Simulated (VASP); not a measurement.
Set up this calculation in VASP 6.6.1, as the native input.

| Item | Value |
| --- | --- |
| Task | single point |
| Functional | PBE |
| Potentials or basis | VASP PAW PBE potentials, release 64 (W_sv, Al) |
| Cutoff | 520 eV |
| k mesh | 3 × 2 × 1 |
| Occupations | fermi-dirac, width 0.05 eV |
| Spin | no spin polarisation |
| Dipole correction | no |
| Further INCAR settings | ALGO = Fast; EDIFF = 1e-07; NBANDS = 40 |

The structure of Al2W lies in POSCAR:

```
Al2W
1.0
    5.0000310000      0.0000000000      0.0000000000
    0.1815450000      6.8699960000      0.0000000000
    0.0000000000      0.0000000000     15.0471750000
W Al
3 6
Direct
    0.0348607012      0.1590757840      0.2415095192
    0.3112051896      0.8719568396      0.1053354533
    0.5371559221      0.4892050883      0.2367184538
    0.0796416130      0.1882258738      0.0665446504
    0.7692335568      0.8750798399      0.0158821174
    0.5893465926      0.5312444141      0.0817391304
    0.5624602934      0.1876675037      0.1576462692
    0.7602021860      0.8412322220      0.2085158178
    0.0760872494      0.5009743819      0.1694042902
```

The cell was built by a generator and needn't be a form met in nature.

The input as run:

INCAR

```
PREC = Accurate
ENCUT = 520
EDIFF = 1E-7
ISMEAR = -1
SIGMA = 0.05
LREAL = F
LASPH = T
NELM = 100
ALGO = Fast
ISIF = 2
LWAVE = F
LCHARG = F
GGA = PE
NBANDS = 40
```

KPOINTS

```
Automatic mesh
0
Gamma
  3 2 1
```

Potentials or basis: VASP PAW PBE potentials, release 64 (W_sv, Al).

Run with:

```sh
$ cat potpaw_PBE.64/W_sv/POTCAR potpaw_PBE.64/Al/POTCAR > POTCAR
$ mpirun -np 1 vasp_std > vasp.out
```

Results of the run:

The largest force is 2.891 eV/Å and the band gap on the k mesh is none (metal or under the smearing width).

Caveat: the k mesh is coarse (spacing up to 0.46 Å⁻¹), so the values aren't converged.

It took 2.7 min on 1 thread of AMD EPYC 9R14 (Zen 4), with other jobs on the host, peak memory 0.52 GiB.
